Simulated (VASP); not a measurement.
Data:

```xyz
2
Lattice="0.0000 3.4009 3.4009 3.3506 0.0000 3.4009 3.3506 3.4009 0.0000" Properties=species:S:1:pos:R:3 pbc="T T T"
K      0.0000     0.0000     0.0000
Br     3.3506     3.4009     3.4009
```

These are PBE GGA, VASP's PBE PAW potentials (set 64) (plane waves; VASP) values and carry that method's errors. Numerical set-up: 480 eV cut-off, 6×6×6 Γ-centred mesh, Gaussian smearing of 0.050 eV, potentials K_sv Br.

Question: Estimate the energy per atom (σ→0), band gap (on the k-mesh) with the smallest direct gap where there is one.

Answer: 
The band gap (on the k-mesh) is 4.24 eV and the smallest direct gap (on the k-mesh) comes out as 4.24 eV. The energy per atom (σ→0) comes out as -3.110 eV/atom.

The absolute energy has meaning only against runs of the same code, potentials and settings.

The compound is KBr in the rock salt structure. This cell was strained or had an atom moved on purpose.
